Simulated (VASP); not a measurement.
Calculation: PW91 GGA, VASP's PBE PAW potentials (set 64) (plane waves; VASP 6.6.1).

Input for VASP

KPOINTS:
```
Regular mesh
0
Gamma
  7 7 4
0 0 0
```

### POSCAR
```
ZrS2
1
    1.8805316242    -3.2571763414     0.0000000000
    1.8805316242     3.2571763414     0.0000000000
    0.0000000000     0.0000000000     6.6595295143
Zr S
1 2
Direct
  0.0000000000   0.0000000000   0.0000000000
  0.3333330000   0.6666670000   0.2215581000
  0.6666670000   0.3333330000   0.7784419000
```

### INCAR
```
EDIFF=1E-7   # SCF stop (eV)
ENCUT=520
LMAXMIX=4   # l cut-off of mixed one-centre charges
IBRION=2   # conjugate gradients
NSW=30   # most ionic steps
ALGO=Normal
LCHARG=.FALSE.
SIGMA=0.05
GGA=91
EDIFFG=-0.01   # ionic stop
LWAVE=.FALSE.
SYSTEM=ZrS2
LREAL=.FALSE.
LASPH=.TRUE.   # aspherical one-centre terms
ISIF=4
NELM=100
ISMEAR=0
PREC=Accurate
```

POTCAR, in this order: Zr_sv S (PBE.64 set). Program: vasp_std.

The resulting files:

### OSZICAR
```
...
DAV:   2    -0.123153509643E+02   -0.19530E+03   -0.19258E+03  1176   0.306E+02
DAV:   3    -0.235553541205E+02   -0.11240E+02   -0.11225E+02  1552   0.718E+01
DAV:   4    -0.238968929528E+02   -0.34154E+00   -0.34145E+00  1296   0.101E+01
DAV:   5    -0.239036519082E+02   -0.67590E-02   -0.67588E-02  1408   0.131E+00    0.144E+01
DAV:   6    -0.214696229917E+02    0.24340E+01   -0.10730E+01  1088   0.174E+01    0.744E+00
DAV:   7    -0.214227592924E+02    0.46864E-01   -0.63644E-01  1344   0.491E+00    0.358E+00
DAV:   8    -0.214214472351E+02    0.13121E-02   -0.10034E-01  1280   0.210E+00    0.634E-01
DAV:   9    -0.214230696126E+02   -0.16224E-02   -0.11743E-02  1296   0.743E-01    0.475E-01
DAV:  10    -0.214233445229E+02   -0.27491E-03   -0.15584E-03  1224   0.287E-01    0.162E-01
DAV:  11    -0.214234276025E+02   -0.83080E-04   -0.22022E-04  1104   0.103E-01    0.539E-02
DAV:  12    -0.214234706033E+02   -0.43001E-04   -0.83353E-05  1216   0.600E-02    0.298E-02
DAV:  13    -0.214234792057E+02   -0.86023E-05   -0.80688E-06  1208   0.195E-02    0.888E-03
DAV:  14    -0.214234802699E+02   -0.10642E-05   -0.18668E-06  1272   0.895E-03    0.794E-04
DAV:  15    -0.214234803981E+02   -0.12819E-06   -0.21283E-07  1056   0.315E-03    0.943E-04
DAV:  16    -0.214234804320E+02   -0.33879E-07   -0.22940E-08   792   0.930E-04
   1 F= -.21423480E+02 E0= -.21423480E+02  d E =-.214235E+02
       N       E                     dE             d eps       ncg     rms          rms(c)
DAV:   1    -0.214576757622E+02   -0.34195E-01   -0.27958E+00   896   0.959E+00    0.139E+00
DAV:   2    -0.214588730087E+02   -0.11972E-02   -0.12925E-01   952   0.229E+00    0.544E-01
DAV:   3    -0.214575852613E+02    0.12877E-02   -0.43259E-03  1408   0.433E-01    0.349E-01
DAV:   4    -0.214569821798E+02    0.60308E-03   -0.46732E-03   952   0.401E-01    0.927E-02
DAV:   5    -0.214569601279E+02    0.22052E-04   -0.36416E-04  1120   0.124E-01    0.454E-02
DAV:   6    -0.214569452491E+02    0.14879E-04   -0.13767E-04  1032   0.656E-02    0.186E-02
DAV:   7    -0.214569512840E+02   -0.60349E-05   -0.21316E-05  1088   0.289E-02    0.701E-03
DAV:   8    -0.214569520076E+02   -0.72356E-06   -0.24111E-06  1104   0.882E-03    0.649E-03
DAV:   9    -0.214569524014E+02   -0.39381E-06   -0.64652E-07  1200   0.596E-03    0.172E-03
DAV:  10    -0.214569525088E+02   -0.10745E-06   -0.22681E-07   800   0.295E-03    0.815E-04
DAV:  11    -0.214569525145E+02   -0.56989E-08   -0.37513E-08   544   0.153E-03
   2 F= -.21456953E+02 E0= -.21456953E+02  d E =-.334721E-01
       N       E                     dE             d eps       ncg     rms          rms(c)
DAV:   1    -0.214792109511E+02   -0.22258E-01   -0.60133E+00   896   0.141E+01    0.218E+00
DAV:   2    -0.214819540609E+02   -0.27431E-02   -0.27852E-01   952   0.337E+00    0.840E-01
DAV:   3    -0.214790920133E+02    0.28620E-02   -0.93359E-03  1408   0.636E-01    0.551E-01
DAV:   4    -0.214777143309E+02    0.13777E-02   -0.10853E-02   968   0.611E-01    0.140E-01
DAV:   5    -0.214776580840E+02    0.56247E-04   -0.81988E-04  1080   0.187E-01    0.699E-02
DAV:   6    -0.214776208393E+02    0.37245E-04   -0.33543E-04  1032   0.103E-01    0.287E-02
DAV:   7    -0.214776348766E+02   -0.14037E-04   -0.51433E-05  1080   0.447E-02    0.117E-02
DAV:   8    -0.214776363782E+02   -0.15016E-05   -0.81412E-06  1008   0.173E-02    0.990E-03
DAV:   9    -0.214776373307E+02   -0.95241E-06   -0.16195E-06  1184   0.941E-03    0.215E-03
DAV:  10    -0.214776375849E+02   -0.25428E-06   -0.40152E-07   960   0.409E-03    0.121E-03
DAV:  11    -0.214776375839E+02    0.10145E-08   -0.89463E-08   632   0.209E-03
   3 F= -.21477638E+02 E0= -.21477638E+02  d E =-.541572E-01
       N       E                     dE             d eps       ncg     rms          rms(c)
DAV:   1    -0.214777889371E+02   -0.15135E-03   -0.46188E-02   896   0.123E+00    0.161E-01
DAV:   2    -0.214777944418E+02   -0.55047E-05   -0.20257E-03   960   0.291E-01    0.676E-02
DAV:   3    -0.214777719644E+02    0.22477E-04   -0.78141E-05  1408   0.567E-02    0.436E-02
DAV:   4    -0.214777639271E+02    0.80373E-05   -0.61333E-05   952   0.467E-02    0.103E-02
DAV:   5    -0.214777636320E+02    0.29506E-06   -0.48503E-06  1144   0.144E-02    0.540E-03
DAV:   6    -0.214777636030E+02    0.29044E-07   -0.16439E-06  1072   0.749E-03    0.232E-03
DAV:   7    -0.214777636844E+02   -0.81396E-07   -0.31370E-07   888   0.354E-03
   4 F= -.21477764E+02 E0= -.21477764E+02  d E =-.542833E-01
       N       E                     dE             d eps       ncg     rms          rms(c)
DAV:   1    -0.215319535773E+02   -0.54190E-01   -0.24275E+00   896   0.122E+01    0.132E+00
DAV:   2    -0.214950437821E+02    0.36910E-01   -0.14493E-01  1024   0.255E+00    0.626E-01
DAV:   3    -0.214886072677E+02    0.64365E-02   -0.14989E-02  1216   0.770E-01    0.284E-01
DAV:   4    -0.214868448377E+02    0.17624E-02   -0.46344E-03  1280   0.457E-01    0.903E-02
DAV:   5    -0.214867704356E+02    0.74402E-04   -0.57456E-04  1272   0.143E-01    0.442E-02
DAV:   6    -0.214868089104E+02   -0.38475E-04   -0.72331E-05  1088   0.598E-02    0.194E-02
DAV:   7    -0.214868259553E+02   -0.17045E-04   -0.29853E-05   960   0.369E-02    0.935E-03
DAV:   8    -0.214868310888E+02   -0.51335E-05   -0.37995E-06  1144   0.160E-02    0.494E-03
DAV:   9    -0.214868319134E+02   -0.82453E-06   -0.20624E-06   936   0.871E-03    0.144E-03
DAV:  10    -0.214868320307E+02   -0.11735E-06   -0.21423E-07  1064   0.327E-03    0.120E-03
DAV:  11    -0.214868320415E+02   -0.10830E-07   -0.16542E-08   488   0.955E-04
   5 F= -.21486832E+02 E0= -.21486832E+02  d E =-.906836E-02
       N       E                     dE             d eps       ncg     rms          rms(c)
DAV:   1    -0.215151079441E+02   -0.28276E-01   -0.14050E+00   896   0.928E+00    0.100E+00
DAV:   2    -0.214936280137E+02    0.21480E-01   -0.84952E-02  1056   0.195E+00    0.478E-01
DAV:   3    -0.214899034125E+02    0.37246E-02   -0.83291E-03  1200   0.584E-01    0.216E-01
DAV:   4    -0.214888494198E+02    0.10540E-02   -0.27190E-03  1256   0.354E-01    0.695E-02
DAV:   5    -0.214888037530E+02    0.45667E-04   -0.33191E-04  1264   0.110E-01    0.335E-02
DAV:   6    -0.214888227330E+02   -0.18980E-04   -0.40305E-05  1088   0.453E-02    0.149E-02
DAV:   7    -0.214888321354E+02   -0.94024E-05   -0.18094E-05   928   0.289E-02    0.703E-03
DAV:   8    -0.214888349145E+02   -0.27791E-05   -0.21684E-06  1112   0.123E-02    0.385E-03
DAV:   9    -0.214888353375E+02   -0.42301E-06   -0.11418E-06   976   0.656E-03    0.116E-03
DAV:  10    -0.214888353980E+02   -0.60559E-07   -0.11476E-07   824   0.251E-03
   6 F= -.21488835E+02 E0= -.21488835E+02  d E =-.110717E-01
       N       E                     dE             d eps       ncg     rms          rms(c)
DAV:   1    -0.214888919168E+02   -0.56579E-04   -0.29641E-03   896   0.427E-01    0.449E-02
DAV:   2    -0.214888470205E+02    0.44896E-04   -0.17385E-04  1048   0.890E-02    0.220E-02
DAV:   3    -0.214888389643E+02    0.80562E-05   -0.18261E-05  1192   0.269E-02    0.979E-03
DAV:   4    -0.214888366857E+02    0.22786E-05   -0.53330E-06  1264   0.157E-02    0.334E-03
DAV:   5    -0.214888366162E+02    0.69489E-07   -0.72443E-07  1080   0.517E-03
   7 F= -.21488837E+02 E0= -.21488837E+02  d E =-.110729E-01
       N       E                     dE             d eps       ncg     rms          rms(c)
DAV:   1    -0.214888599880E+02   -0.23302E-04   -0.50995E-03   896   0.396E-01    0.533E-02
DAV:   2    -0.214888631342E+02   -0.31462E-05   -0.22124E-04   960   0.946E-02    0.223E-02
DAV:   3    -0.214888608353E+02    0.22990E-05   -0.75746E-06  1400   0.178E-02    0.145E-02
DAV:   4    -0.214888597235E+02    0.11118E-05   -0.63894E-06   952   0.150E-02    0.331E-03
DAV:   5    -0.214888597217E+02    0.17244E-08   -0.53780E-07  1056   0.482E-03
   8 F= -.21488860E+02 E0= -.21488860E+02  d E =-.231055E-04
```

OUTCAR:
```
------------------------ aborting loop because EDIFF is reached ----------------------------------------
  FORCE on cell =-STRESS in cart. coord.  units (eV):
  Direction    XX          YY          ZZ          XY          YZ          ZX
  --------------------------------------------------------------------------------------
  Total       -0.0104843     -0.0104843     -0.0036331      0.0000000     -0.0000000      0.0000000
  in kB       -0.2058999     -0.2058999     -0.0713503      0.0000000     -0.0000000      0.0000000
  external PRESSURE =      -0.1610500 kB  Pullay stress =       0.0000000 kB
  volume of cell :       81.58
      direct lattice vectors                 reciprocal lattice vectors
     1.844251802 -3.194337840  0.000000000     0.271112654 -0.156526963 -0.000000000
     1.844251802  3.194337840 -0.000000000     0.271112654  0.156526963  0.000000000
     0.000000000 -0.000000000  6.924117005     0.000000000  0.000000000  0.144422747
 POSITION                                       TOTAL-FORCE (eV/Angst)
 -----------------------------------------------------------------------------------
      1.84425      3.19434      6.92412        -0.000000      0.000000      0.000000
      1.84425      1.06478      1.44667         0.000000      0.000000      0.003235
      1.84425     -1.06478      5.47744        -0.000000     -0.000000     -0.003235
 -----------------------------------------------------------------------------------
    total drift:                               -0.000000     -0.000000      0.000000
  FREE ENERGIE OF THE ION-ELECTRON SYSTEM (eV)
  ---------------------------------------------------
  free  energy   TOTEN  =       -21.4888597217 eV

  energy  without entropy=      -21.4888597217  energy(sigma->0) =      -21.48885972

 reached required accuracy - stopping structural energy minimisation
```
(Selected blocks of OUTCAR.)

### CONTCAR
```
ZrS2
   1.00000000000000
     1.8442518024744541   -3.1943378402115230    0.0000000000000000
     1.8442518024744541    3.1943378402115230   -0.0000000000000000
     0.0000000000000000   -0.0000000000000000    6.9241170050110075
  Zr              S
     1     2
Direct
     0.0000000000000000    1.0000000000000000    1.0000000000000000
     0.3333330000000032    0.6666669999999968    0.2089325538314642
     0.6666669999999968    0.3333330000000032    0.7910674461685359
```

### OUTCAR
```
 val. band max:        2.6460171263   @ k =   0.0000   0.0000   0.0000

 cond. band min:       3.8290941824   @ k =   0.4286  -0.0000   0.5000


 Fermi energy:         2.9712575390

 k-point     1 :       0.0000    0.0000    0.0000
  band No.  band energies     occupation
      1     -46.1302      2.00000
      2     -24.2756      2.00000
      3     -24.1290      2.00000
      4     -24.1290      2.00000
      5      -9.6840      2.00000
      6      -8.5049      2.00000
      7      -1.1392      2.00000
      8       0.0402      2.00000
      9       0.0402      2.00000
     10       2.1876      2.00000
     11       2.6460      2.00000
     12       2.6460      2.00000
     13       4.3213      0.00000
     14       4.3213      0.00000
     15       5.1533      0.00000
     16       7.8370      0.00000

 k-point     2 :       0.1429   -0.0000    0.0000
  band No.  band energies     occupation
      1     -46.1269      2.00000
      2     -24.2656      2.00000
      3     -24.1763      2.00000
      4     -24.1392      2.00000
      5      -9.4885      2.00000
      6      -8.5391      2.00000
      7      -0.8886      2.00000
      8      -0.2304      2.00000
      9       0.1554      2.00000
     10       1.5488      2.00000
     11       2.1886      2.00000
     12       2.4277      2.00000
     13       4.3892      0.00000
     14       4.8945      0.00000
     15       5.4013      0.00000
     16       7.2944      0.00000

 k-point     3 :       0.2857   -0.0000    0.0000
  band No.  band energies     occupation
      1     -46.1194      2.00000
      2     -24.2816      2.00000
      3     -24.2417      2.00000
      4     -24.1620      2.00000
      5      -9.0447      2.00000
      6      -8.5859      2.00000
      7      -0.6775      2.00000
      8      -0.2146      2.00000
      9       0.1839      2.00000
     10       0.3210      2.00000
     11       1.7337      2.00000
     12       2.1608      2.00000
     13       4.1267      0.00000
...
```

Without a dispersion term in the relaxation, distances and binding between the weakly bound layers, chains or molecules are unreliable, and so is what depends on them.

The compound is ZrS2 in the 1T layered structure. This cell is one point of a volume scan, at 1.06 of the reference volume. Symmetry was kept, so distortions that lower it aren't found.
